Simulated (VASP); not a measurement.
# Gap, carriers and strain in SiGe2

Aim: the gap of SiGe2, the masses at its band edges and their response to strain. The cell is generated by rule, not measured, and may not be a known phase.

Program: VASP 6.6.1. Level of theory: PBEsol; plane waves and PAW (Si, Ge_d), in the first sound run; inputs show where later runs differ. Results are calculated unless marked as measured.

The structure was built from a prototype and need not be the compound's stable phase.

## (1) The structure

Symmetry: Fm-3m, No. 225, cubic system. The conventional cell has a = 5.566 Å, b = 5.566 Å, c = 5.566 Å, α = 90.00°, β = 90.00°, γ = 90.00°. Nearest to Si lie 8 Ge at 2.41 Å. Ge has 4 Si at 2.41 Å nearest. Farther neighbours are not listed.

As a file:

```
Si Ge
1.0
     0.00000    2.78306    2.78306
     2.78306    0.00000    2.78306
     2.78306    2.78306    0.00000
Si Ge
1 2
Direct
  0.00000 0.00000 0.00000
  0.25000 0.25000 0.25000
  0.75000 0.75000 0.75000
```

## (2) Relaxation of the atoms

The cell is kept as given; the atoms are relaxed first, so that no residual force shifts the band edges.

The input, INCAR:

```
SYSTEM = SiGe2
PREC = Accurate
ENCUT = 410
EDIFF = 1E-06
NELM = 100
ISMEAR = 0
SIGMA = 0.02
LREAL = .FALSE.
ALGO = Normal
GGA = PS
NBANDS = 22
LORBIT = 11
LWAVE = .FALSE.
LCHARG = .FALSE.
KPAR = 4
IBRION = 2
NSW = 40
ISIF = 2
EDIFFG = -0.005
```

The input, POSCAR:

```
SiGe2
1.0
    0.0000000000      2.7830600000      2.7830600000
    2.7830600000      0.0000000000      2.7830600000
    2.7830600000      2.7830600000      0.0000000000
Si Ge
1 2
Direct
    0.0000000000      0.0000000000      0.0000000000
    0.2500000000      0.2500000000      0.2500000000
    0.7500000000      0.7500000000      0.7500000000
```

The input, KPOINTS:

```
Automatic mesh
0
Gamma
8 8 8
0 0 0
```

The projector-augmented-wave data sets are Si and Ge_d (PBE family, release 64).

Started as:

```console
> mpirun -np 4 vasp_std
```

What it wrote:

```text
[banner, memory and clock lines left out]
running    4 mpi-ranks, on    1 nodes
 distrk:  each k-point on    1 cores,    4 groups
 distr:  one band on    1 cores,    1 groups

 POSCAR found type information on POSCAR SiGe
 POSCAR found :  2 types and       3 ions
|                                                                             |
|               ----> ADVICE to this user running VASP <----                  |
|                                                                             |
|     You enforced a specific xc type in the INCAR file but a different       |
|     [... a line on the potential file left out ...]
|     I HOPE YOU KNOW WHAT YOU ARE DOING!                                     |
|                                                                             |

 LDA part: xc-table for (Slater+PW92), standard interpolation
 POSCAR, INCAR and KPOINTS ok, starting setup
 FFT: planning ... GRIDC
 FFT: planning ... GRID_SOFT
 FFT: planning ... GRID
 WAVECAR not read
 entering main loop
       N       E                     dE             d eps       ncg     rms          rms(c)
DAV:   1     0.196722826298E+03    0.19672E+03   -0.13713E+04  1492   0.350E+03
DAV:   2     0.128981425724E+02   -0.18382E+03   -0.17634E+03  1288   0.590E+02
DAV:   3    -0.129693030912E+02   -0.25867E+02   -0.25569E+02  1510   0.136E+02
DAV:   4    -0.136872002292E+02   -0.71790E+00   -0.71477E+00  1434   0.263E+01
DAV:   5    -0.137012885091E+02   -0.14088E-01   -0.14086E-01  1554   0.381E+00    0.563E+00
DAV:   6    -0.134978031953E+02    0.20349E+00   -0.13766E-01  1748   0.499E+00    0.318E+00
DAV:   7    -0.134235792047E+02    0.74224E-01   -0.87994E-02  1868   0.253E+00    0.485E-01
DAV:   8    -0.134201928513E+02    0.33864E-02   -0.97470E-03  1654   0.143E+00    0.121E-01
DAV:   9    -0.134201892201E+02    0.36312E-05   -0.45801E-04  1748   0.253E-01    0.732E-02
DAV:  10    -0.134201820035E+02    0.72166E-05   -0.26841E-05  1918   0.775E-02    0.297E-02
DAV:  11    -0.134201825751E+02   -0.57161E-06   -0.35798E-06  1430   0.368E-02
   1 F= -.13420183E+02 E0= -.13420062E+02  d E =-.134202E+02
 curvature:   0.00 expect dE= 0.000E+00 dE for cont linesearch  0.000E+00
 trial: gam= 0.00000 g(F)=  0.426E-45 g(S)=  0.000E+00 ort = 0.000E+00 (trialstep = 0.100E+01)
 search vector abs. value=  0.100E-09
 reached required accuracy - stopping structural energy minimisation
```

It took 5 s on 4 MPI ranks of AMD EPYC 9R45, shared host; peak memory 0.56 GiB; 18 s of CPU time.

Lines that name or quote the potential files are left out of all logs, and their timing lines are given in words.

OUTCAR, selected parts (step 2):

```text
ion  position               nearest neighbor table
   1  0.000  0.000  0.000-   2 2.41   3 2.41   3 2.41   3 2.41   3 2.41   2 2.41   2 2.41   2 2.41

  LATTYP: Found a face centered cubic cell.
 ALAT       =     5.5661200000

 Subroutine GETGRP returns: Found 48 space group operations
 (whereof 48 operations were pure point group operations)

The static configuration has the point symmetry O_h .

 Found     29 irreducible k-points:

   k-points           NKPTS =     29   k-points in BZ     NKDIM =     29   number of bands    NBANDS=     22

   dimension x,y,z NGX =    28 NGY =   28 NGZ =   28
   dimension x,y,z NGXF=    56 NGYF=   56 NGZF=   56

   ENCUT  =  410.0 eV  30.13 Ry    5.49 a.u.   6.50  6.50  6.50*2*pi/ulx,y,z

   NELECT =      32.0000    total number of electrons

 k-points in reciprocal lattice and weights: Automatic mesh
   0.00000000  0.00000000  0.00000000       0.002
   0.12500000  0.00000000  0.00000000       0.016
   0.25000000  0.00000000  0.00000000       0.016
   0.37500000  0.00000000  0.00000000       0.016
   0.50000000  0.00000000  0.00000000       0.008
   0.12500000  0.12500000  0.00000000       0.012
   0.25000000  0.12500000  0.00000000       0.047
   0.37500000  0.12500000  0.00000000       0.047
   0.50000000  0.12500000  0.00000000       0.047
[...]
-0.37500000  0.50000000  0.12500000       0.023
  -0.25000000  0.50000000  0.25000000       0.012

 average (electrostatic) potential at core
       1 -79.6942       2 -69.2359       3 -69.2359

 E-fermi :  10.0096

 k-point     1 :       0.0000    0.0000    0.0000
  band No.  band energies     occupation
    ...
     14       7.4650      2.00000
     15       7.4650      2.00000
     16       8.5426      2.00000
     17       8.5426      2.00000
     18       8.5426      2.00000
     19      11.1680      0.00000
     20      14.5876      0.00000
     21      14.5876      0.00000
     22      14.5876      0.00000

 k-point     2 :       0.1250    0.0000    0.0000
  band No.  band energies     occupation
    ...
     14       7.0362      2.00000
     15       7.5651      2.00000
     16       9.0048      2.00000
     17       9.0048      2.00000
     18       9.8842      2.00000
     19      12.5583      0.00000
     20      13.4468      0.00000
     21      13.4468      0.00000
     22      14.3158      0.00000

 k-point     3 :       0.2500    0.0000    0.0000
  band No.  band energies     occupation
    ...
     13       6.5488      2.00000
     14       6.5488      2.00000
     15       6.9870      2.00000
     16       9.1593      2.00000
     17       9.1593      2.00000
     18      10.9141      0.00000
     19      13.4765      0.00000
     20      13.4765      0.00000
     21      13.7938      0.00000
     22      16.3166      0.00000

  Total        9.6906714      9.6906714      9.6906714      0.0000000      0.0000000      0.0000000
  in kB      360.1361740    360.1361740    360.1361740      0.0000000      0.0000000      0.0000000
  external PRESSURE =     360.1361740 kB  Pullay stress =       0.0000000 kB

  energy-cutoff  :      410.00
  volume of cell :       43.11
      direct lattice vectors                 reciprocal lattice vectors
     0.000000000  2.783060000  2.783060000    -0.179658362  0.179658362  0.179658362
     2.783060000  0.000000000  2.783060000     0.179658362 -0.179658362  0.179658362
     2.783060000  2.783060000  0.000000000     0.179658362  0.179658362 -0.179658362

 POSITION                                       TOTAL-FORCE (eV/Angst)
 -----------------------------------------------------------------------------------
      0.00000      0.00000      0.00000         0.000000     -0.000000      0.000000
      1.39153      1.39153      1.39153        -0.000000     -0.000000     -0.000000
      4.17459      4.17459      4.17459         0.000000      0.000000      0.000000
 -----------------------------------------------------------------------------------
    total drift:                                0.000000      0.000000      0.000000

  FREE ENERGIE OF THE ION-ELECTRON SYSTEM (eV)
  ---------------------------------------------------
  free  energy   TOTEN  =       -13.4201825751 eV

  energy  without entropy=      -13.4199404445  energy(sigma->0) =      -13.42006151

 reached required accuracy - stopping structural energy minimisation

 total charge
# of ion       s       p       d       tot
------------------------------------------
    1        0.801   0.909   0.000   1.710
    2        1.216   1.244  10.127  12.586
    3        1.216   1.244  10.127  12.586
--------------------------------------------------
tot          3.233   3.396  20.254  26.882

[... 3 further parts left out ...]
```

CONTCAR:

```
SiGe2
   1.00000000000000
     0.0000000000000000    2.7830599999999999    2.7830599999999999
     2.7830599999999999    0.0000000000000000    2.7830599999999999
     2.7830599999999999    2.7830599999999999    0.0000000000000000
  Si              Ge
     1     2
Direct
     0.0000000000000000    0.0000000000000000    0.0000000000000000
     0.2500000000000000    0.2500000000000000    0.2500000000000000
     0.7500000000000000    0.7500000000000000    0.7500000000000000
```

The PAW data sets were made with PBE, which is usual practice but a small mismatch for other functionals. The run keeps the 48 symmetry operations of its start, so it cannot find a distortion of lower symmetry.

The forces vanish from the start, and no atom moves.

This step gave:

```
SCF cycles              : 11
electrons               : 32
bands                   : 22
irreducible k-points    : 29
symmetry operations     : 48
free energy (TOTEN)     : -13.42 eV
energy at zero smearing : -13.42 eV
Fermi energy            : 10.01 eV
pressure                : 36.01 GPa
metallic                : yes
```

## (3) Bands on a dense mesh

A dense even mesh and a path are solved together, since either alone can miss a band edge.

Edit INCAR of step 2 so:

```diff
@@ -10,3 +10,3 @@
 GGA = PS
-NBANDS = 22
+NBANDS = 29
 LORBIT = 11
@@ -15,5 +15,2 @@
 KPAR = 4
-IBRION = 2
-NSW = 40
 ISIF = 2
-EDIFFG = -0.005
```

POSCAR is that of step 2.

The input, KPOINTS:

```
Automatic mesh
0
Gamma
12 12 12
0 0 0
```

The input, KPOINTS_OPT:

```
Line mode
24
Line-mode
Reciprocal
  0.00000000   0.00000000   0.00000000 GAMMA
  0.50000000   0.00000000   0.50000000 X

  0.50000000   0.00000000   0.50000000 X
  0.50000000   0.25000000   0.75000000 W

  0.50000000   0.25000000   0.75000000 W
  0.37500000   0.37500000   0.75000000 K

  0.37500000   0.37500000   0.75000000 K
  0.00000000   0.00000000   0.00000000 GAMMA

  0.00000000   0.00000000   0.00000000 GAMMA
  0.50000000   0.50000000   0.50000000 L

  0.50000000   0.50000000   0.50000000 L
  0.62500000   0.25000000   0.62500000 U

  0.62500000   0.25000000   0.62500000 U
  0.50000000   0.25000000   0.75000000 W

  0.50000000   0.25000000   0.75000000 W
  0.50000000   0.50000000   0.50000000 L

  0.50000000   0.50000000   0.50000000 L
  0.37500000   0.37500000   0.75000000 K

  0.62500000   0.25000000   0.62500000 U
  0.50000000   0.00000000   0.50000000 X
```

Started as:

```console
> mpirun -np 4 vasp_std
```

What it wrote:

```text
[banner, memory and clock lines left out]
running    4 mpi-ranks, on    1 nodes
 distrk:  each k-point on    1 cores,    4 groups
 distr:  one band on    1 cores,    1 groups

 POSCAR found type information on POSCAR SiGe
 POSCAR found :  2 types and       3 ions
 [... a notice as in an earlier step ...]

 LDA part: xc-table for (Slater+PW92), standard interpolation
 POSCAR, INCAR and KPOINTS ok, starting setup
 FFT: planning ... GRIDC
 FFT: planning ... GRID_SOFT
 FFT: planning ... GRID
 WAVECAR not read
 entering main loop
       N       E                     dE             d eps       ncg     rms          rms(c)
DAV:   1     0.216989180536E+03    0.21699E+03   -0.11892E+04  5602   0.264E+03
DAV:   2     0.182013043069E+02   -0.19879E+03   -0.18529E+03  4224   0.564E+02
DAV:   3    -0.127440036635E+02   -0.30945E+02   -0.30382E+02  4639   0.115E+02
DAV:   4    -0.136277504086E+02   -0.88375E+00   -0.88217E+00  4965   0.220E+01
DAV:   5    -0.136408608804E+02   -0.13110E-01   -0.13109E-01  4726   0.292E+00    0.564E+00
DAV:   6    -0.134351199169E+02    0.20574E+00   -0.75584E-02  5980   0.377E+00    0.319E+00
DAV:   7    -0.133612935969E+02    0.73826E-01   -0.60629E-02  6382   0.195E+00    0.457E-01
DAV:   8    -0.133580104177E+02    0.32832E-02   -0.72500E-03  5753   0.109E+00    0.139E-01
DAV:   9    -0.133579817303E+02    0.28687E-04   -0.47906E-04  5880   0.275E-01    0.901E-02
DAV:  10    -0.133579747142E+02    0.70161E-05   -0.21309E-05  5369   0.343E-02    0.438E-02
DAV:  11    -0.133579736167E+02    0.10975E-05   -0.78371E-06  5809   0.498E-02    0.765E-03
DAV:  12    -0.133579734403E+02    0.17640E-06   -0.37663E-07  3022   0.461E-03
   1 F= -.13357973E+02 E0= -.13357896E+02  d E =-.155830E-03
 Start KPOINTS_OPT (optional k-point list driver)
k-point batch [1-72\240]
       N       E                     dE             ncg
DAV:   1    -0.179002800475E+04   -0.65433E+05     5663
DAV:   2    -0.162362561261E+05   -0.14446E+05     4205
DAV:   3    -0.184172592284E+05   -0.21810E+04     4608
DAV:   4    -0.184785046941E+05   -0.61245E+02     5108
DAV:   5    -0.184794210495E+05   -0.91636E+00     4771
DAV:   6    -0.184794445165E+05   -0.23467E-01     5034
DAV:   7    -0.184794453463E+05   -0.82978E-03     4824
DAV:   8    -0.184794453803E+05   -0.34049E-04     4985
DAV:   9    -0.184794453816E+05   -0.12337E-05     2973
DAV:  10    -0.184794453818E+05   -0.24828E-06     2978
[...]
k-point batch [217-240\240]
       N       E                     dE             ncg
DAV:   1     0.472997908036E+05   -0.26181E+05     1861
DAV:   2     0.424823557612E+05   -0.48174E+04     1408
DAV:   3     0.417602991367E+05   -0.72206E+03     1531
DAV:   4     0.417398101969E+05   -0.20489E+02     1782
DAV:   5     0.417394984245E+05   -0.31177E+00     1483
DAV:   6     0.417394906780E+05   -0.77466E-02     1766
DAV:   7     0.417394904064E+05   -0.27159E-03     1575
DAV:   8     0.417394903954E+05   -0.10993E-04     1742
DAV:   9     0.417394903950E+05   -0.38442E-06      964
```

Run time: 39 s. Hardware: 4 MPI ranks; peak memory 0.82 GiB.

Parts of OUTCAR (step 3):

```text
The static configuration has the point symmetry O_h .

 Found     72 irreducible k-points:

   k-points           NKPTS =     72   k-points in BZ     NKDIM =     72   number of bands    NBANDS=     29

   NELECT =      32.0000    total number of electrons

 E-fermi :  10.0554

 k-point     1 :       0.0000    0.0000    0.0000
  band No.  band energies     occupation
    ...
     14       7.4651      2.00000
     15       7.4651      2.00000
     16       8.5409      2.00000
     17       8.5409      2.00000
     18       8.5409      2.00000
     19      11.1658      0.00000
     20      14.5882      0.00000
     21      14.5882      0.00000
     22      14.5882      0.00000
     23      15.3765      0.00000
    ...

 k-point     2 :       0.0833    0.0000    0.0000
  band No.  band energies     occupation
    ...
     14       7.2277      2.00000
     15       7.7317      2.00000
     16       8.8052      2.00000
     17       8.8052      2.00000
     18       9.3347      2.00000
     19      11.8494      0.00000
     20      13.8026      0.00000
     21      13.8026      0.00000
     22      14.4081      0.00000
     23      16.5048      0.00000
    ...

  Total        9.6461517      9.6461517      9.6461517      0.0000000      0.0000000      0.0000000
  in kB      358.4816782    358.4816782    358.4816782      0.0000000      0.0000000      0.0000000
  external PRESSURE =     358.4816782 kB  Pullay stress =       0.0000000 kB

 POSITION                                       TOTAL-FORCE (eV/Angst)
 -----------------------------------------------------------------------------------
      0.00000      0.00000      0.00000         0.000000      0.000000     -0.000000
      1.39153      1.39153      1.39153         0.000000      0.000000      0.000000
      4.17459      4.17459      4.17459        -0.000000     -0.000000     -0.000000
 -----------------------------------------------------------------------------------
    total drift:                                0.000000      0.000000      0.000000

  FREE ENERGIE OF THE ION-ELECTRON SYSTEM (eV)
  ---------------------------------------------------
  free  energy   TOTEN  =       -13.3579734403 eV

  energy  without entropy=      -13.3578176106  energy(sigma->0) =      -13.35789553

 total charge
# of ion       s       p       d       tot
------------------------------------------
    1        0.794   0.914   0.000   1.708
    2        1.216   1.243  10.127  12.586
    3        1.216   1.243  10.127  12.586
--------------------------------------------------
tot          3.226   3.399  20.255  26.881

[... 6 parts as in an earlier step ...]

[... 6 further parts left out ...]
```

This step gave:

```yaml
scf_cycles: 12
bands: 29
irreducible_k_points: 72
free_energy_toten: -13.36 eV
energy_at_zero_smearing: -13.36 eV
fermi_energy: 10.06 eV
pressure: 35.85 GPa
```

The electronic bands at the labelled points (eV, zero at the Fermi level; # counts the bands kept):

| point | #2 | #3 | #4 | #5 | #6 | #7 | #8 | #9 |
| --- | --- | --- | --- | --- | --- | --- | --- | --- |
| Γ | -2.59 | -2.59 | -2.59 | -1.51 | -1.51 | -1.51 | 1.11 | 4.53 |
| 0.52 of the way | -6.10 | -5.39 | -5.39 | -0.69 | 2.23 | 2.23 | 3.57 | 5.11 |
| X | -7.45 | -6.45 | -6.45 | -2.08 | 5.21 | 5.21 | 8.01 | 8.22 |
| 0.52 of the way | -9.16 | -7.06 | -4.10 | -0.73 | 2.37 | 5.09 | 5.41 | 8.36 |
| W | -10.44 | -7.52 | -1.05 | -1.05 | 1.85 | 1.93 | 5.64 | 7.90 |
| 0.52 of the way | -9.64 | -6.92 | -3.09 | 0.85 | 0.86 | 3.66 | 4.62 | 7.40 |
| K | -9.48 | -5.86 | -4.55 | 0.61 | 2.68 | 2.86 | 5.33 | 5.70 |
| 0.48 of the way | -6.95 | -3.32 | -2.08 | -1.01 | -0.75 | 2.43 | 2.52 | 3.76 |
| Γ | -2.59 | -2.59 | -2.59 | -1.51 | -1.51 | -1.51 | 1.11 | 4.53 |
| 0.48 of the way | -3.47 | -3.47 | -3.02 | -0.88 | -0.88 | 0.82 | 3.35 | 3.35 |
| L | -3.83 | -3.83 | -3.59 | -1.56 | -1.56 | 0.73 | 7.13 | 7.13 |
| 0.48 of the way | -7.03 | -4.84 | -3.32 | -0.13 | 0.15 | 3.50 | 3.77 | 5.66 |
| U | -9.48 | -5.86 | -4.55 | 0.61 | 2.68 | 2.86 | 5.33 | 5.70 |
| 0.52 of the way | -9.68 | -7.02 | -2.91 | 0.70 | 0.90 | 3.51 | 4.76 | 7.55 |
| W | -10.44 | -7.52 | -1.05 | -1.05 | 1.85 | 1.93 | 5.64 | 7.90 |
| 0.52 of the way | -7.38 | -5.67 | -1.91 | -1.70 | 1.57 | 3.81 | 3.87 | 4.19 |
| L | -3.83 | -3.83 | -3.59 | -1.56 | -1.56 | 0.73 | 7.13 | 7.13 |
| 0.48 of the way | -7.03 | -4.84 | -3.32 | -0.13 | 0.15 | 3.50 | 3.77 | 5.66 |
| K | -9.48 | -5.86 | -4.55 | 0.61 | 2.68 | 2.86 | 5.33 | 5.70 |
| jump to U | -9.48 | -5.86 | -4.55 | 0.61 | 2.68 | 2.86 | 5.33 | 5.70 |
| 0.48 of the way | -8.71 | -6.29 | -5.43 | -1.29 | 4.16 | 4.33 | 6.81 | 7.19 |
| X | -7.45 | -6.45 | -6.45 | -2.08 | 5.21 | 5.21 | 8.01 | 8.22 |

Of the projections kept (Si, Ge), the largest for each band there; the rest of the weight can lie on other orbitals:

| point | #2 | #3 | #4 | #5 | #6 | #7 | #8 | #9 |
| --- | --- | --- | --- | --- | --- | --- | --- | --- |
| Γ | Ge 1.00 | Ge 1.00 | Ge 1.00 | Si 0.60 | Si 0.60 | Si 0.60 | Si 0.74 | Ge 1.00 |
| X | Ge 1.00 | Ge 0.71 | Ge 0.71 | Ge 0.59 | Ge 1.00 | Ge 1.00 | Si 0.63 | Si 0.52 |
| W | Si 0.59 | Ge 0.77 | Ge 0.87 | Ge 0.87 | Ge 0.65 | Si 0.53 | Ge 1.00 | Ge 1.00 |
| K | Ge 0.73 | Ge 0.70 | Ge 0.89 | Ge 0.64 | Ge 0.78 | Ge 1.00 | Ge 0.53 | Ge 0.55 |
| Γ | Ge 1.00 | Ge 1.00 | Ge 1.00 | Si 0.60 | Si 0.60 | Si 0.60 | Si 0.74 | Ge 1.00 |
| L | Ge 0.61 | Ge 0.61 | Ge 0.65 | Ge 1.00 | Ge 1.00 | Ge 0.98 | Ge 0.69 | Ge 0.69 |

At 35.8 GPa the cell is away from the equilibrium volume of this level: left free, it would expand.

(Continued in part 2 of 3.)

[Lines on the potential files, build, host, timing and source positions are cut from VASP's logs without a mark.]

[Logs are printed without paths, hosts, clocks, repeated set-up lines and the standing remarks that a program may print on its own settings, such as how far it seeks lower states.]

[Hosts, paths, dates, database ids (printed as entryN), source tags and the programs' standing remarks are cut or masked in the printed files.]

[In band tables of VASP the shares of atoms and orbitals are scaled to a sum of 1 inside the atoms' spheres.]
